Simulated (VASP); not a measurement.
# Band-edge properties of BiB, part 3 of 3

Aim: the gap of BiB, the masses at its band edges and their response to strain. The cell is generated by rule, not measured, and may not be a known phase.

VASP 6.6.1, plane waves and PAW; the level of theory is named at each step.

Still holding for the runs below: The k-mesh is coarse for a metal.

So far. Step 3 (Bands on a dense mesh): At 4.0 GPa the cell is away from the equilibrium volume of this level: left free, it would expand. Step 5 (Orbitals for bands with HSE06): The run ends at a pressure of 4.31 GPa.

The structure was built from a prototype and need not be the compound's stable phase.

## Step 6: Bands with HSE06

This step: HSE06; plane waves and PAW (B, Bi_d); invented cell (VASP 6.6.1).

A quarter of screened exact exchange corrects much of the semilocal gap error; its cost forces a coarser mesh.

INCAR reads:

```
SYSTEM = BiB
PREC = Accurate
ENCUT = 420
EDIFF = 1E-06
NELM = 100
ISMEAR = 0
SIGMA = 0.02
LREAL = .FALSE.
ALGO = Normal
LHFCALC = .TRUE.
AEXX = 0.25
GGA = PE
HFSCREEN = 0.2
LASPH = .TRUE.
NBANDS = 15
PRECFOCK = Fast
LORBIT = 11
LWAVE = .FALSE.
LCHARG = .FALSE.
KPAR = 4
ISIF = 2
```

POSCAR reads:

```
BiB
1.0
    0.0000000000      2.6000000000      2.6000000000
    2.6000000000      0.0000000000      2.6000000000
    2.6000000000      2.6000000000      0.0000000000
B Bi
1 1
Direct
    0.0000000000      0.0000000000      0.0000000000
    0.5000000000      0.5000000000      0.5000000000
```

KPOINTS reads:

```
Automatic mesh
0
Gamma
6 6 6
0 0 0
```

KPOINTS_OPT reads:

```
Line mode
8
Line-mode
Reciprocal
  0.00000000   0.00000000   0.00000000 GAMMA
  0.50000000   0.00000000   0.50000000 X

  0.50000000   0.00000000   0.50000000 X
  0.50000000   0.25000000   0.75000000 W

  0.50000000   0.25000000   0.75000000 W
  0.37500000   0.37500000   0.75000000 K

  0.37500000   0.37500000   0.75000000 K
  0.00000000   0.00000000   0.00000000 GAMMA

  0.00000000   0.00000000   0.00000000 GAMMA
  0.50000000   0.50000000   0.50000000 L

  0.50000000   0.50000000   0.50000000 L
  0.62500000   0.25000000   0.62500000 U

  0.62500000   0.25000000   0.62500000 U
  0.50000000   0.25000000   0.75000000 W

  0.50000000   0.25000000   0.75000000 W
  0.50000000   0.50000000   0.50000000 L

  0.50000000   0.50000000   0.50000000 L
  0.37500000   0.37500000   0.75000000 K

  0.62500000   0.25000000   0.62500000 U
  0.50000000   0.00000000   0.50000000 X
```

PAW data sets: B and Bi_d (PBE family, release 64).

The run starts from files that an earlier step left in the folder.

Command:

```sh
mpirun -np 4 vasp_std
```

What it wrote:

```text
[banner, memory and clock lines left out]
running    4 mpi-ranks, on    1 nodes
 distrk:  each k-point on    1 cores,    4 groups
 distr:  one band on    1 cores,    1 groups

 POSCAR found type information on POSCAR B Bi
 POSCAR found :  2 types and       2 ions
 LDA part: xc-table for (Slater+PW92), standard interpolation
 found WAVECAR, reading the header
 POSCAR, INCAR and KPOINTS ok, starting setup
 FFT: planning ... GRIDC
 FFT: planning ... GRID_SOFT
 FFT: planning ... GRID
 reading WAVECAR
 the WAVECAR file was read successfully
 initial charge from wavefunction
 entering main loop
       N       E                     dE             d eps       ncg     rms          rms(c)
DAV:   1    -0.938041257375E+01   -0.93804E+01   -0.39076E-01   564   0.626E+00    0.413E-01
DAV:   2    -0.937923936244E+01    0.11732E-02   -0.13337E-02   509   0.850E-01    0.229E-01
DAV:   3    -0.937890654411E+01    0.33282E-03   -0.37558E-03   543   0.359E-01    0.119E-01
DAV:   4    -0.937913946634E+01   -0.23292E-03   -0.51309E-04   564   0.138E-01    0.756E-02
DAV:   5    -0.937916855395E+01   -0.29088E-04   -0.32877E-05   731   0.716E-02    0.474E-02
DAV:   6    -0.937917566801E+01   -0.71141E-05   -0.10526E-05   724   0.350E-02    0.289E-02
DAV:   7    -0.937917404954E+01    0.16185E-05   -0.31781E-06   500   0.147E-02    0.189E-02
DAV:   8    -0.937917372083E+01    0.32871E-06   -0.20860E-06   418   0.917E-03
   1 F= -.93791737E+01 E0= -.93787926E+01  d E =-.762320E-03
 Start KPOINTS_OPT (optional k-point list driver)
k-point batch [1-16\80]
       N       E                     dE             ncg
DAV:   1     0.885206014191E+02   -0.81859E+04      480
DAV:   2    -0.219298214280E+04   -0.22815E+04      515
DAV:   3    -0.234187978050E+04   -0.14890E+03      641
DAV:   4    -0.234629673460E+04   -0.44170E+01      594
DAV:   5    -0.234641750577E+04   -0.12077E+00      680
DAV:   6    -0.234642299971E+04   -0.54939E-02      737
DAV:   7    -0.234642305961E+04   -0.59892E-04      629
DAV:   8    -0.234642306006E+04   -0.45624E-06      506
[...]
k-point batch [65-80\80]
       N       E                     dE             ncg
DAV:   1    -0.302597354788E+01   -0.10184E+05      487
DAV:   2    -0.222670375236E+04   -0.22237E+04      557
DAV:   3    -0.236695005215E+04   -0.14025E+03      585
DAV:   4    -0.237029503596E+04   -0.33450E+01      636
DAV:   5    -0.237039985877E+04   -0.10482E+00      730
DAV:   6    -0.237040471060E+04   -0.48518E-02      778
DAV:   7    -0.237040476443E+04   -0.53830E-04      665
DAV:   8    -0.237040476483E+04   -0.39840E-06      506
```

Run time: 14 min. Hardware: 4 MPI ranks of AMD EPYC 7R43, shared host; peak memory 0.99 GiB.

OUTCAR, selected parts (step 6):

```text
   k-points           NKPTS =     16   k-points in BZ     NKDIM =    216   number of bands    NBANDS=     15

   NELECT =      18.0000    total number of electrons

  exchange ACFDT corr.  =         0.00000000  see jH, gK, PRB 81, 115126

 E-fermi :   8.5466

 k-point     1 :       0.0000    0.0000    0.0000
  band No.  band energies     occupation
    ...
      5     -16.4103      2.00000
      6      -7.5524      2.00000
      7       8.4103      2.00000
      8       8.4162      2.00000
      9       8.4254      2.00000
     10       9.1649      0.00000
     11      16.2198      0.00000
     12      16.2200      0.00000
     13      16.2206      0.00000
     14      17.6565      0.00000
    ...

  Total        0.3525973      0.3525973      0.3525973     -0.0000000      0.0000000     -0.0000000
  in kB       16.0708740     16.0708740     16.0708740     -0.0000000      0.0000000     -0.0000000
  external PRESSURE =      16.0708740 kB  Pullay stress =       0.0000000 kB

 POSITION                                       TOTAL-FORCE (eV/Angst)
 -----------------------------------------------------------------------------------
      0.00000      0.00000      0.00000         0.000000      0.000000      0.000000
      2.60000      2.60000      2.60000        -0.000000     -0.000000     -0.000000
 -----------------------------------------------------------------------------------
    total drift:                               -0.000001     -0.000000     -0.000000

  FREE ENERGIE OF THE ION-ELECTRON SYSTEM (eV)
  ---------------------------------------------------
  free  energy   TOTEN  =        -9.3791737208 eV

  energy  without entropy=       -9.3784114009  energy(sigma->0) =       -9.37879256

[... 7 parts as in an earlier step ...]

[... 9 further parts left out ...]
```

The PAW data sets were made with PBE, which is usual practice but a small mismatch for other functionals.

This step gave:

| Item | Value |
| --- | --- |
| SCF cycles | 8 |
| free energy (TOTEN) | -9.379 eV |
| energy at zero smearing | -9.379 eV |
| Fermi energy | 8.547 eV |
| pressure | 1.607 GPa |

Electronic bands along the path, in eV, zero at the Fermi level; # counts the bands kept:

```
          point     #1     #2     #3     #4    #5    #6     #7
              Γ  -0.15  -0.13  -0.11   0.62  7.67  7.67   7.67
0.43 of the way  -3.42  -1.68  -1.67   0.69  5.90  6.08   7.87
              X  -7.26  -4.65  -3.45  -3.45  4.34  9.85   9.85
0.43 of the way  -6.96  -6.23  -4.09  -1.16  5.26  8.17  10.14
              W  -7.40  -5.74  -5.74   2.57  4.38  7.99   7.99
0.57 of the way  -7.66  -6.32  -3.91   0.66  5.94  7.07   9.19
              K  -7.77  -6.46  -2.46  -0.89  6.42  7.54   9.20
0.57 of the way  -5.09  -2.25   1.28   3.30  3.56  4.49   6.70
              Γ  -0.15  -0.13  -0.11   0.62  7.67  7.67   7.67
0.57 of the way  -6.37   0.30   0.31   3.12  4.24  4.24   4.66
              L  -9.85   1.22   1.22   2.18  2.18  3.34   3.58
0.43 of the way  -9.41  -2.41  -0.61   0.81  4.44  5.12   7.18
              U  -7.77  -6.46  -2.46  -0.89  6.42  7.54   9.20
0.43 of the way  -7.66  -6.32  -3.91   0.66  5.94  7.07   9.19
              W  -7.40  -5.74  -5.74   2.57  4.38  7.99   7.99
0.43 of the way  -8.83  -3.73  -3.35   2.31  3.55  7.44   8.28
              L  -9.85   1.22   1.22   2.18  2.18  3.34   3.58
0.43 of the way  -9.41  -2.41  -0.61   0.81  4.44  5.12   7.18
              K  -7.77  -6.46  -2.46  -0.89  6.42  7.54   9.20
      jump to U  -7.77  -6.46  -2.46  -0.89  6.42  7.54   9.20
0.57 of the way  -7.11  -5.87  -3.27  -2.40  4.83  9.33   9.61
              X  -7.26  -4.65  -3.45  -3.45  4.34  9.85   9.85
```

Of the projections kept (B, Bi), the largest for each band there; the rest of the weight can lie on other orbitals:

| point | #1 | #2 | #3 | #4 | #5 | #6 | #7 |
| --- | --- | --- | --- | --- | --- | --- | --- |
| Γ | B 0.58 | B 0.58 | B 0.58 | B 0.57 | Bi 0.77 | Bi 0.77 | Bi 0.77 |
| X | Bi 0.70 | B 0.66 | Bi 0.60 | Bi 0.60 | Bi 1.00 | B 0.52 | B 0.52 |
| W | B 0.72 | Bi 0.67 | Bi 0.67 | B 0.74 | Bi 0.78 | B 0.74 | B 0.74 |
| K | B 0.65 | Bi 0.69 | Bi 0.59 | B 0.50 | B 0.67 | Bi 0.58 | Bi 0.69 |
| Γ | B 0.58 | B 0.58 | B 0.58 | B 0.57 | Bi 0.77 | Bi 0.77 | Bi 0.77 |
| L | B 0.58 | B 0.82 | B 0.82 | Bi 1.00 | Bi 1.00 | B 0.61 | Bi 0.53 |

The electronic bands as a text plot (rows in eV, shown from -8.0 to 3.6 only):

```
    3.3 |                   ***       **** *         *  *
    2.9 |  *                   *     *    *           *  *
    2.4 |             *     **      *   **        **** **
    1.9 | *          *          **        *      *    ** *
    1.4 |              *      *    *     * *            *
    0.9 |   *              ***          * * *            **
    0.4 |*                     *  *   **  *     *      * * *
    0.0 |*          *   * **    ******     * *              *
   -0.5 | *                     **          * *           *  *
   -1.0 | **       *     *     *           *   *      *    *  *
   -1.5 |   *             *     ** *         *              *
   -2.0 |    **                               *      *       *
   -2.4 |  * **          *    *             *  *     *    *    *
   -2.9 |      *  *                 *                         *
   -3.4 |   *   ***     *   ** *                               **
   -3.9 |      *   *                            *          *
   -4.4 |    ** *   *  *                            *
   -4.9 |        **        *  *      *       *   *  *       *   *
   -5.3 |      *     **                            *
   -5.8 |             *   *                   *   *          * *
   -6.3 |       *  * * ***            *        ***
   -6.8 |          **       **                                *
   -7.3 |        **  **                          **           ***
   -7.8 |              *** *           *       **  *
         Γ       X    W  K        Γ      L     U  W     L   K|U X
```

## Step 7: Summary of results

```
gap, PBE                               : none
gap with spin-orbit coupling           : none
gap, HSE06 without spin-orbit coupling : none
```

In words: At this level the bands overlap or touch. Masses were not obtained, since there is no gap at this level. The strain response was not obtained, since there is no gap at this level.

[Lines on the potential files, build, host, timing and source positions are cut from VASP's logs without a mark.]

[Logs are printed without paths, hosts, clocks, repeated set-up lines and the standing remarks that a program may print on its own settings, such as how far it seeks lower states.]

[Hosts, paths, dates, database ids (printed as entryN), source tags and the programs' standing remarks are cut or masked in the printed files.]

[In band tables of VASP the shares of atoms and orbitals are scaled to a sum of 1 inside the atoms' spheres.]
